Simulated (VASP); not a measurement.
These are r2SCAN meta-GGA, VASP's PBE PAW potentials (set 64) (plane waves; VASP) values and carry that method's errors.

VASP ran on this input.

### KPOINTS
```
Automatic mesh
0
Gamma
8 8 6
0 0 0
```

INCAR:
```
! general
SYSTEM   =  Fe2Ge
PREC     =  Accurate
ENCUT    =  400
LREAL    =  .FALSE.
LASPH    =  .TRUE.

! electronic loop
EDIFF    =  1E-6
NELM     =  100
ALGO     =  Normal
LMAXMIX  =  4
LMIXTAU  =  .TRUE.

! smearing
ISMEAR   =  1
SIGMA    =  0.1

! functional
METAGGA  =  R2SCAN

! spin
ISPIN    =  2

! ions
IBRION   =  2
NSW      =  60
ISIF     =  3
EDIFFG   =  -0.02

! output
LWAVE    =  .FALSE.
LCHARG   =  .FALSE.
LORBIT   =  10
```

POSCAR:
```
Fe2Ge
1.0
  4.1446104595   0.0000000000   0.0000000000
 -2.0723052298   3.5893375337   0.0000000000
  0.0000000000   0.0000000000   5.0027764143
Fe Ge
4 2
Cartesian
  0.0000000000   0.0000000000   5.0027764143
  0.0000000000   0.0000000000   2.5013882072
  2.0723073020   1.1964446481   3.7520823107
 -0.0000020723   2.3928928856   1.2506941036
  2.0723073020   1.1964446481   1.2506941036
 -0.0000020723   2.3928928856   3.7520823107
```

POTCAR, in this order: Fe Ge_d (PBE.64 set). Program: vasp_std. The INCAR's line for the spin-polarised start is left out here.

The resulting files:

### OSZICAR
```
       N       E                     dE             d eps       ncg     rms          rms(c)
DAV:   1     0.494576298702E+03    0.49458E+03   -0.22493E+04  7626   0.310E+03
DAV:   2    -0.482562460103E+00   -0.49506E+03   -0.46992E+03  6560   0.679E+02
DAV:   3    -0.899077230335E+02   -0.89425E+02   -0.84491E+02  6601   0.207E+02
DAV:   4    -0.948402092937E+02   -0.49325E+01   -0.48614E+01  8100   0.585E+01
DAV:   5    -0.949431984030E+02   -0.10299E+00   -0.10283E+00  7538   0.867E+00    0.251E+01
DAV:   6    -0.896811135674E+02    0.52621E+01   -0.77761E+01  7641   0.977E+01    0.336E+01
DAV:   7    -0.890529654058E+02    0.62815E+00   -0.36153E+01  7707   0.928E+01    0.320E+01
DAV:   8    -0.846334263120E+02    0.44195E+01   -0.17685E+01  7961   0.574E+01    0.890E+00
DAV:   9    -0.848321634446E+02   -0.19874E+00   -0.29786E+00  8002   0.189E+01    0.381E+00
DAV:  10    -0.848565236933E+02   -0.24360E-01   -0.44897E-01  7193   0.593E+00    0.204E+00
DAV:  11    -0.848647969773E+02   -0.82733E-02   -0.40905E-02  7506   0.194E+00    0.102E+00
DAV:  12    -0.848668890925E+02   -0.20921E-02   -0.11548E-02  8269   0.107E+00    0.426E-01
DAV:  13    -0.848679921552E+02   -0.11031E-02   -0.55908E-03  7927   0.613E-01    0.140E-01
DAV:  14    -0.848680866319E+02   -0.94477E-04   -0.49925E-04  7704   0.267E-01    0.797E-02
DAV:  15    -0.848680943516E+02   -0.77197E-05   -0.10331E-04  7988   0.121E-01    0.257E-02
DAV:  16    -0.848680911216E+02    0.32300E-05   -0.31689E-05  6469   0.500E-02    0.142E-02
DAV:  17    -0.848680861146E+02    0.50071E-05   -0.26967E-06  5666   0.136E-02    0.861E-03
DAV:  18    -0.848680897255E+02   -0.36109E-05   -0.69367E-07  3533   0.128E-02    0.440E-03
DAV:  19    -0.848680892942E+02    0.43122E-06   -0.78075E-07  3513   0.624E-03
   1 F= -.84868089E+02 E0= -.84869474E+02  d E =-.848681E+02  mag=     9.6619
```

### OUTCAR
```
------------------------ aborting loop because EDIFF is reached ----------------------------------------
  FORCE on cell =-STRESS in cart. coord.  units (eV):
  Direction    XX          YY          ZZ          XY          YZ          ZX
  --------------------------------------------------------------------------------------
  Total        0.0678145      0.0678145     -0.0374586     -0.0000000      0.0000000     -0.0000000
  in kB        1.4599041      1.4599038     -0.8064038     -0.0000000      0.0000000     -0.0000000
  external PRESSURE =       0.7044680 kB  Pullay stress =       0.0000000 kB
  volume of cell :       74.42
      direct lattice vectors                 reciprocal lattice vectors
     4.144610459  0.000000000  0.000000000     0.241277198  0.139301471  0.000000000
    -2.072305230  3.589337534  0.000000000     0.000000000  0.278602943  0.000000000
     0.000000000  0.000000000  5.002776414     0.000000000  0.000000000  0.199889005
 POSITION                                       TOTAL-FORCE (eV/Angst)
 -----------------------------------------------------------------------------------
      0.00000      0.00000      0.00000        -0.000000     -0.000000      0.000000
      0.00000      0.00000      2.50139        -0.000000     -0.000000      0.000000
      2.07231      1.19644      3.75208         0.000000     -0.000000      0.000000
     -0.00000      2.39289      1.25069        -0.000000      0.000000      0.000000
      2.07231      1.19644      1.25069         0.000000      0.000000      0.000000
     -0.00000      2.39289      3.75208        -0.000000     -0.000000      0.000000
 -----------------------------------------------------------------------------------
    total drift:                               -0.000026      0.000229      0.000008
  FREE ENERGIE OF THE ION-ELECTRON SYSTEM (eV)
  ---------------------------------------------------
  free  energy   TOTEN  =       -84.8680892942 eV

  energy  without entropy=      -84.8722429641  energy(sigma->0) =      -84.86947385

 total charge

# of ion       s       p       d       tot
------------------------------------------
    1        0.391   0.492   6.237   7.120
    2        0.391   0.492   6.237   7.120
    3        0.429   0.524   6.372   7.325
    4        0.429   0.524   6.372   7.325
    5        1.077   1.356  10.102  12.535
    6        1.077   1.356  10.102  12.535
--------------------------------------------------
tot          3.795   4.743  45.423  53.960

 magnetization (x)

# of ion       s       p       d       tot
------------------------------------------
    1        0.002  -0.008   2.724   2.718
    2        0.002  -0.008   2.724   2.718
    3        0.027   0.007   2.297   2.331
    4        0.027   0.007   2.297   2.331
    5       -0.004  -0.125  -0.002  -0.131
    6       -0.004  -0.125  -0.002  -0.131
--------------------------------------------------
tot          0.050  -0.252  10.037   9.836

 reached required accuracy - stopping structural energy minimisation
```
(Selected blocks of OUTCAR.)

The run has a spin-polarised start.

The structure comes from a computed database's Fe2Ge entry (P6_3/mmc); how it stands against other phases isn't given here. It was relaxed first. The start is the result of an earlier pass.
